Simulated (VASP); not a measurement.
The input files of a VASP run:

File KPOINTS:
```
Automatic mesh
0
Gamma
10 10 8
0 0 0
```

File POSCAR:
```
FePt
1
    2.7200000000     0.0000000000     0.0000000000
    0.0000000000     2.7200000000     0.0000000000
    0.0000000000     0.0000000000     3.7100000000
Fe Pt
1 1
Cartesian
  0.0000000000   0.0000000000   0.0000000000
  0.5000000000   0.5000000000   0.5000000000
```

**INCAR**
```
SYSTEM = FePt
PREC = Accurate
ENCUT = 400
EDIFF = 1E-6
NELM = 100
ALGO = Normal
LREAL = .FALSE.
LASPH = .TRUE.
ISMEAR = 1
SIGMA = 0.1
GGA = PE
LMAXMIX = 6
ISPIN = 2
MAGMOM = 3.0 0.0
LORBIT = 10
LWAVE = .FALSE.
LCHARG = .FALSE.
ISIF = 2
```

POTCAR, in this order: Fe Pt (PBE.64 set). Program: vasp_std.

What VASP printed:

### standard output
```
 POSCAR found type information on POSCAR FePt
 POSCAR found :  2 types and       2 ions
 Reading from existing POTCAR
 Reading from existing POTCAR
 LDA part: xc-table for (Slater+PW92), standard interpolation

 -----------------------------------------------------------------------------
|                                                                             |
|           W    W    AA    RRRRR   N    N  II  N    N   GGGG   !!!           |
|           W    W   A  A   R    R  NN   N  II  NN   N  G    G  !!!           |
|           W    W  A    A  R    R  N N  N  II  N N  N  G       !!!           |
|           W WW W  AAAAAA  RRRRR   N  N N  II  N  N N  G  GGG   !            |
|           WW  WW  A    A  R   R   N   NN  II  N   NN  G    G                |
|           W    W  A    A  R    R  N    N  II  N    N   GGGG   !!!           |
|                                                                             |
|     The distance between some ions is very small. Please check the          |
|     nearest-neighbor list in the OUTCAR file.                               |
|     I HOPE YOU KNOW WHAT YOU ARE DOING!                                     |
|                                                                             |
 -----------------------------------------------------------------------------

 POSCAR, INCAR and KPOINTS ok, starting setup
 WAVECAR not read
 entering main loop
       N       E                     dE             d eps       ncg     rms          rms(c)
DAV:   1     0.194518587893E+03    0.19452E+03   -0.98624E+03 13634   0.139E+03
DAV:   2     0.813732308149E+02   -0.11315E+03   -0.10700E+03 14327   0.322E+02
DAV:   3     0.739168820978E+02   -0.74563E+01   -0.74240E+01 17484   0.861E+01
DAV:   4     0.737308693828E+02   -0.18601E+00   -0.18599E+00 16427   0.125E+01
DAV:   5     0.737257482857E+02   -0.51211E-02   -0.51211E-02 17722   0.205E+00    0.213E+02
DAV:   6     0.102277177278E+03    0.28551E+02   -0.14835E+02 17239   0.309E+02    0.113E+02
DAV:   7     0.106122660533E+03    0.38455E+01   -0.30346E+01 14609   0.157E+02    0.602E+01
DAV:   8     0.106131406958E+03    0.87464E-02   -0.13285E+01 16407   0.110E+02    0.398E+01
DAV:   9     0.107083036339E+03    0.95163E+00   -0.38747E+00 15552   0.576E+01    0.486E+00
DAV:  10     0.107078444733E+03   -0.45916E-02   -0.33197E-01 21641   0.107E+01    0.501E+00
DAV:  11     0.107088549333E+03    0.10105E-01   -0.28173E-02 17537   0.482E+00    0.124E+00
DAV:  12     0.107089242768E+03    0.69343E-03   -0.43985E-03 20115   0.125E+00    0.462E-01
DAV:  13     0.107089316652E+03    0.73884E-04   -0.77673E-04 20101   0.274E-01    0.245E-01
DAV:  14     0.107089317872E+03    0.12198E-05   -0.58109E-05 18376   0.150E-01    0.711E-02
DAV:  15     0.107089318434E+03    0.56250E-06   -0.14871E-05 16708   0.426E-02    0.359E-02
DAV:  16     0.107089316851E+03   -0.15828E-05   -0.17730E-06  9855   0.180E-02    0.186E-02
DAV:  17     0.107089315080E+03   -0.17714E-05   -0.24427E-06 10484   0.159E-02    0.127E-02
DAV:  18     0.107089313926E+03   -0.11535E-05   -0.17215E-06  8546   0.140E-02    0.104E-02
DAV:  19     0.107089313312E+03   -0.61450E-06   -0.96382E-07  7363   0.918E-03
   1 F= 0.10708931E+03 E0= 0.10708950E+03  d E =-.573879E-03  mag=     0.0020
```

### OUTCAR
```
------------------------ aborting loop because EDIFF is reached ----------------------------------------
  FORCE on cell =-STRESS in cart. coord.  units (eV):
  Direction    XX          YY          ZZ          XY          YZ          ZX
  --------------------------------------------------------------------------------------
  Total      177.6836416    177.6836416    163.9574868    167.5523905    167.4294374    167.4294303
  in kB    10371.6131857  10371.6131857   9570.4006105   9780.2395669   9773.0626473   9773.0622336
  external PRESSURE =   10104.5423273 kB  Pullay stress =       0.0000000 kB
  volume of cell :       27.45
      direct lattice vectors                 reciprocal lattice vectors
     2.720000000  0.000000000  0.000000000     0.367647059  0.000000000  0.000000000
     0.000000000  2.720000000  0.000000000     0.000000000  0.367647059  0.000000000
     0.000000000  0.000000000  3.710000000     0.000000000  0.000000000  0.269541779
 POSITION                                       TOTAL-FORCE (eV/Angst)
 -----------------------------------------------------------------------------------
      0.00000      0.00000      0.00000      -334.117424   -334.117424   -333.452019
      0.50000      0.50000      0.50000       334.117424    334.117424    333.452019
 -----------------------------------------------------------------------------------
    total drift:                               -0.000326     -0.000326      0.001147
  FREE ENERGIE OF THE ION-ELECTRON SYSTEM (eV)
  ---------------------------------------------------
  free  energy   TOTEN  =       107.0893133119 eV

  energy  without entropy=      107.0898871913  energy(sigma->0) =      107.08950460

 total charge

# of ion       s       p       d       tot
------------------------------------------
    1        1.620   1.819   8.747  12.186
    2        3.722   4.440   7.928  16.090
--------------------------------------------------
tot          5.342   6.259  16.675  28.276

 magnetization (x)

# of ion       s       p       d       tot
------------------------------------------
    1        0.000   0.000   0.002   0.002
    2        0.000   0.000   0.002   0.002
--------------------------------------------------
tot          0.000   0.000   0.003   0.004
```
(Selected blocks of OUTCAR.)

From input and log, find the fault in this run and mend it.

The cause: fractional coordinates stand under the word Cartesian. The run ends without an error. Against the sound run, the energy per atom (σ→0) rises by 60.945 eV/atom; the pressure rises by 1005.99 GPa; the largest force goes up by 578.324 eV/Å; the cell moment falls by 3.34 μB. To mend it, correct POSCAR.
POSCAR:
```
FePt
1
    2.7200000000     0.0000000000     0.0000000000
    0.0000000000     2.7200000000     0.0000000000
    0.0000000000     0.0000000000     3.7100000000
Fe Pt
1 1
Direct
  0.0000000000   0.0000000000   0.0000000000
  0.5000000000   0.5000000000   0.5000000000
```
The mended run (PBE GGA, plane waves, VASP's PBE PAW potentials (set 64)) converges, and its OSZICAR ends with
```
   1 F= -.14799835E+02 E0= -.14799974E+02  d E =0.416903E-03  mag=     3.3446
```

The compound is FePt in the L1_0 structure. The cell was not relaxed at this level, atoms are displaced from their ideal sites.
